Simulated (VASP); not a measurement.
OSZICAR of a VASP run on NaSbF6 (space group Fm-3m):

OSZICAR:
```
...
RMM:   5    -0.313453074816E+00   -0.82826E-02   -0.14563E-02  1933   0.607E-01    0.718E-02
RMM:   6    -0.313521620302E+00   -0.68545E-04   -0.19628E-03  2108   0.212E-01    0.681E-02
RMM:   7    -0.313931130765E+00   -0.40951E-03   -0.33606E-04  1949   0.106E-01    0.931E-03
RMM:   8    -0.314085829089E+00   -0.15470E-03   -0.36064E-05  2086   0.297E-02    0.231E-03
RMM:   9    -0.314007671437E+00    0.78158E-04   -0.42411E-06  2072   0.861E-03    0.790E-04
RMM:  10    -0.313998975003E+00    0.86964E-05   -0.38492E-07  2083   0.223E-03    0.113E-03
RMM:  11    -0.313986080731E+00    0.12894E-04   -0.52606E-07  1984   0.187E-03    0.732E-05
RMM:  12    -0.313986189491E+00   -0.10876E-06    0.13886E-07  2103   0.566E-04    0.104E-04
RMM:  13    -0.313987380536E+00   -0.11910E-05   -0.20511E-07  1732   0.198E-04    0.169E-05
RMM:  14    -0.313987533317E+00   -0.15278E-06   -0.76075E-10   928   0.612E-05    0.116E-05
RMM:  15    -0.313987480839E+00    0.52479E-07   -0.31212E-08   627   0.473E-05    0.650E-06
 Linear response to external field, progress :
  Direction:   2
       N       E                     dE             d eps       ncg     rms          rms(c)
RMM:   1    -0.341556775577E+00   -0.34156E+00   -0.92045E-01  2218   0.370E+00
RMM:   2    -0.352673676033E+00   -0.11117E-01   -0.19931E-02  2044   0.759E-01    0.138E+00
RMM:   3    -0.307302201364E+00    0.45371E-01   -0.13983E-01  1904   0.184E+00    0.570E-01
RMM:   4    -0.305183516741E+00    0.21187E-02   -0.13262E-02  1898   0.586E-01    0.311E-01
RMM:   5    -0.313475060612E+00   -0.82915E-02   -0.14751E-02  1944   0.608E-01    0.718E-02
RMM:   6    -0.313518446873E+00   -0.43386E-04   -0.19709E-03  2123   0.213E-01    0.682E-02
RMM:   7    -0.313932827811E+00   -0.41438E-03   -0.34219E-04  1952   0.107E-01    0.891E-03
RMM:   8    -0.314087304769E+00   -0.15448E-03   -0.35908E-05  2090   0.295E-02    0.235E-03
RMM:   9    -0.314008180917E+00    0.79124E-04   -0.40770E-06  2067   0.852E-03    0.797E-04
RMM:  10    -0.313998272595E+00    0.99083E-05   -0.75345E-07  2092   0.220E-03    0.109E-03
RMM:  11    -0.313985886329E+00    0.12386E-04   -0.63884E-08  1974   0.180E-03    0.774E-05
RMM:  12    -0.313986013202E+00   -0.12687E-06    0.57383E-08  2102   0.594E-04    0.121E-04
RMM:  13    -0.313987251084E+00   -0.12379E-05   -0.83429E-09  1763   0.218E-04    0.237E-05
RMM:  14    -0.313987462284E+00   -0.21120E-06   -0.25674E-07  1123   0.713E-05    0.999E-06
 Linear response to external field, progress :
  Direction:   3
       N       E                     dE             d eps       ncg     rms          rms(c)
RMM:   1    -0.341559410175E+00   -0.34156E+00   -0.92048E-01  2213   0.370E+00
RMM:   2    -0.352673786095E+00   -0.11114E-01   -0.19920E-02  2041   0.758E-01    0.138E+00
RMM:   3    -0.307300577330E+00    0.45373E-01   -0.13981E-01  1900   0.184E+00    0.570E-01
RMM:   4    -0.305181163092E+00    0.21194E-02   -0.13242E-02  1894   0.586E-01    0.311E-01
RMM:   5    -0.313473283333E+00   -0.82921E-02   -0.14735E-02  1937   0.608E-01    0.718E-02
RMM:   6    -0.313518044943E+00   -0.44762E-04   -0.19711E-03  2117   0.213E-01    0.682E-02
RMM:   7    -0.313932580344E+00   -0.41454E-03   -0.34217E-04  1949   0.107E-01    0.893E-03
RMM:   8    -0.314087246187E+00   -0.15467E-03   -0.35963E-05  2090   0.296E-02    0.234E-03
RMM:   9    -0.314008129420E+00    0.79117E-04   -0.40800E-06  2064   0.853E-03    0.794E-04
RMM:  10    -0.313998313650E+00    0.98158E-05   -0.74931E-07  2093   0.221E-03    0.110E-03
RMM:  11    -0.313985886026E+00    0.12428E-04   -0.72953E-08  1978   0.181E-03    0.780E-05
RMM:  12    -0.313986012548E+00   -0.12652E-06   -0.40088E-08  2098   0.596E-04    0.121E-04
RMM:  13    -0.313987249938E+00   -0.12374E-05    0.38673E-08  1766   0.218E-04    0.236E-05
RMM:  14    -0.313987464362E+00   -0.21442E-06   -0.20212E-07  1107   0.712E-05    0.965E-06
 Linear response DOF=           4
 Linear response progress:
  Degree of freedom:   1/  4
       N       E                     dE             d eps       ncg     rms          rms(c)
RMM:   1    -0.158473496887E+00   -0.15847E+00   -0.29920E-01  1441   0.359E+00
RMM:   2    -0.161811556639E+00   -0.33381E-02   -0.19357E-02  1697   0.599E-01    0.288E-02
RMM:   3    -0.161976175254E+00   -0.16462E-03   -0.74999E-04  1880   0.119E-01    0.120E-02
RMM:   4    -0.162001371474E+00   -0.25196E-04   -0.42416E-05  2006   0.332E-02    0.449E-03
RMM:   5    -0.162013289437E+00   -0.11918E-04   -0.42458E-06  2043   0.115E-02    0.212E-03
RMM:   6    -0.162013408228E+00   -0.11879E-06   -0.43341E-07  2053   0.383E-03    0.989E-04
RMM:   7    -0.162012645243E+00    0.76298E-06   -0.20771E-07  1913   0.266E-03    0.414E-04
RMM:   8    -0.162012397883E+00    0.24736E-06   -0.19235E-08  2021   0.985E-04    0.177E-04
RMM:   9    -0.162011842706E+00    0.55518E-06   -0.76672E-09  2025   0.380E-04    0.360E-05
RMM:  10    -0.162011800103E+00    0.42603E-07    0.12056E-10  2236   0.145E-04    0.799E-06
RMM:  11    -0.162011789484E+00    0.10619E-07   -0.24946E-09  2076   0.578E-05    0.565E-06
RMM:  12    -0.162011782687E+00    0.67970E-08   -0.42167E-09  2130   0.260E-05    0.137E-06
 Linear response progress:
  Degree of freedom:   2/  4
       N       E                     dE             d eps       ncg     rms          rms(c)
RMM:   1    -0.491078878317E-01   -0.49108E-01   -0.12074E-01  2736   0.250E+00
RMM:   2    -0.332636557626E-01    0.15844E-01   -0.57437E-03  1917   0.489E-01    0.153E-01
RMM:   3    -0.314917499791E-01    0.17719E-02   -0.14715E-03  2036   0.179E-01    0.109E-01
RMM:   4    -0.302240711670E-01    0.12677E-02   -0.69039E-04  2021   0.144E-01    0.359E-02
RMM:   5    -0.299542946641E-01    0.26978E-03   -0.22174E-04  2076   0.741E-02    0.114E-02
RMM:   6    -0.300005253410E-01   -0.46231E-04   -0.23819E-05  2085   0.253E-02    0.336E-03
RMM:   7    -0.300063683903E-01   -0.58430E-05   -0.21251E-06  2084   0.816E-03    0.121E-03
RMM:   8    -0.300095756776E-01   -0.32073E-05   -0.37055E-07  2105   0.238E-03    0.421E-04
RMM:   9    -0.300087625046E-01    0.81317E-06   -0.17886E-08  2123   0.104E-03    0.156E-04
RMM:  10    -0.300089429631E-01   -0.18046E-06   -0.55206E-09  2082   0.326E-04    0.162E-05
RMM:  11    -0.300089399407E-01    0.30224E-08    0.18929E-09  2326   0.782E-05    0.823E-06
 Linear response progress:
  Degree of freedom:   3/  4
       N       E                     dE             d eps       ncg     rms          rms(c)
RMM:   1    -0.531094644151E+00   -0.53109E+00    0.53972E-01  4314   0.366E+00
RMM:   2    -0.529149385605E+00    0.19453E-02   -0.92475E-03  4192   0.482E-01    0.124E-01
RMM:   3    -0.530185474658E+00   -0.10361E-02   -0.82998E-04  4258   0.156E-01    0.694E-02
RMM:   4    -0.531503385113E+00   -0.13179E-02   -0.22626E-04  3702   0.836E-02    0.101E-02
RMM:   5    -0.531617510430E+00   -0.11413E-03   -0.23183E-05  5120   0.240E-02    0.456E-03
RMM:   6    -0.531536131789E+00    0.81379E-04   -0.19869E-06  4002   0.789E-03    0.105E-03
RMM:   7    -0.531550648657E+00   -0.14517E-04   -0.17891E-07  4503   0.244E-03    0.539E-04
RMM:   8    -0.531557725567E+00   -0.70769E-05   -0.11096E-09  4445   0.119E-03    0.183E-04
RMM:   9    -0.531556224594E+00    0.15010E-05   -0.74641E-09  4526   0.392E-04    0.414E-05
RMM:  10    -0.531556031089E+00    0.19350E-06   -0.44749E-10  4827   0.916E-05    0.136E-05
RMM:  11    -0.531556318663E+00   -0.28757E-06   -0.29883E-10  4279   0.385E-05    0.388E-06
RMM:  12    -0.531556250620E+00    0.68043E-07    0.55003E-10  4617   0.179E-05    0.151E-06
RMM:  13    -0.531556260470E+00   -0.98500E-08   -0.17283E-09  4634   0.122E-05    0.357E-07
 Linear response progress:
  Degree of freedom:   4/  4
       N       E                     dE             d eps       ncg     rms          rms(c)
RMM:   1    -0.538926470208E+00   -0.53893E+00    0.69603E-01  2085   0.381E+00
RMM:   2    -0.526801455987E+00    0.12125E-01   -0.22762E-02  2024   0.967E-01    0.273E-01
RMM:   3    -0.527757096182E+00   -0.95564E-03   -0.19665E-03  1990   0.247E-01    0.138E-01
RMM:   4    -0.529136335096E+00   -0.13792E-02   -0.68401E-04  1889   0.144E-01    0.288E-02
RMM:   5    -0.529342960300E+00   -0.20663E-03   -0.76585E-05  2238   0.448E-02    0.945E-03
RMM:   6    -0.529259832810E+00    0.83127E-04   -0.13817E-05  1992   0.190E-02    0.301E-03
RMM:   7    -0.529275950358E+00   -0.16118E-04   -0.18136E-06  2098   0.512E-03    0.150E-03
RMM:   8    -0.529278146158E+00   -0.21958E-05   -0.15150E-06  2135   0.263E-03    0.519E-04
RMM:   9    -0.529281848822E+00   -0.37027E-05   -0.94044E-08  2137   0.897E-04    0.199E-04
RMM:  10    -0.529280667495E+00    0.11813E-05   -0.26158E-09  2126   0.326E-04    0.614E-05
RMM:  11    -0.529280476700E+00    0.19080E-06    0.32538E-08  2129   0.130E-04    0.353E-05
RMM:  12    -0.529280714953E+00   -0.23825E-06    0.83237E-08  2109   0.764E-05    0.125E-05
RMM:  13    -0.529280689260E+00    0.25693E-07    0.65421E-08  2100   0.295E-05    0.328E-06
RMM:  14    -0.529280702695E+00   -0.13435E-07    0.76329E-08  2272   0.157E-05    0.195E-06
RMM:  15    -0.529280699711E+00    0.29847E-08    0.63301E-08  2042   0.110E-05    0.907E-07
 Linear response finished
```

Q: Which electronic solver shows in the log?

A: It is RMM-DIIS, here as the solver of the linear response. These lines don't tell the ground state's solver: the INCAR had ALGO = Normal, which is blocked Davidson.

Q: Can the final energy be trusted as converged?

A: Self-consistency was reached. The energies in the part shown belong to the linear response and aren't the total energy, which was converged before it. The run stopped with EDIFF = 1E-8, NELM = 100 (LDA (Ceperley-Alder, Perdew-Zunger), plane waves, VASP's LDA PAW potentials (set 64)).

The structure comes from a computed database's NaSbF6 entry (Fm-3m); how it stands against other phases isn't given here. The cell was not relaxed at this level. The run is one of a series of settings (EDIFF = 1E-8, IBRION = 8, LEPSILON = .TRUE., NSW = 1 against the base run), some of them coarse on purpose.
